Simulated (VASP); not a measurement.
Calculation: r2SCAN meta-GGA, VASP's PBE PAW potentials (set 64) (plane waves; VASP).

VASP input:

File POSCAR:
```
CdI2
1.0
  2.1428263400  -3.7114843900   0.0000000000
  2.1428263400   3.7114843900   0.0000000000
  0.0000000000   0.0000000000   7.0640959908
Cd I
1 2
Cart
  0.0000000000   0.0000000000   0.0000000000
  2.1428263400   1.2371639377   1.7161272403
  2.1428263400  -1.2371639377   5.3479687505
```

KPOINTS:
```
Automatic mesh
0
Gamma
6 6 3
0 0 0
```

INCAR:
```
ALGO=Normal   # blocked Davidson
LASPH=.True.   # aspherical one-centre terms
LMIXTAU=.True.
METAGGA=R2SCAN
NSW=60   # most ionic steps
LCHARG=.False.
PREC=Accurate
EDIFF=1E-6   # SCF stop (eV)
ISMEAR=0
ISIF=3
LREAL=.False.
NELM=100   # most electronic steps
SIGMA=0.05   # width (eV)
EDIFFG=-0.02
ENCUT=400
IBRION=2   # conjugate gradients
LMAXMIX=4   # l cut-off of mixed one-centre charges
LWAVE=.False.
SYSTEM=CdI2
```

POTCAR, in this order: Cd I (PBE.64 set). Program: vasp_std.

Problem. What will the output report for the number of irreducible k-points (NKPTS), number of bands (NBANDS), largest plane-wave count, number of space-group operations, FFT grid (NGX, NGY, NGZ)?

Solution. 
- number of irreducible k-points (NKPTS) = 17
- number of bands (NBANDS) = 17
- largest plane-wave count = 2061
- number of space-group operations = 12
- FFT grid (NGX, NGY, NGZ) = 28 × 28 × 48

The compound is CdI2 in the 1T layered structure. It was relaxed first, which changed the volume by +5 %. The start is the result of an earlier pass.
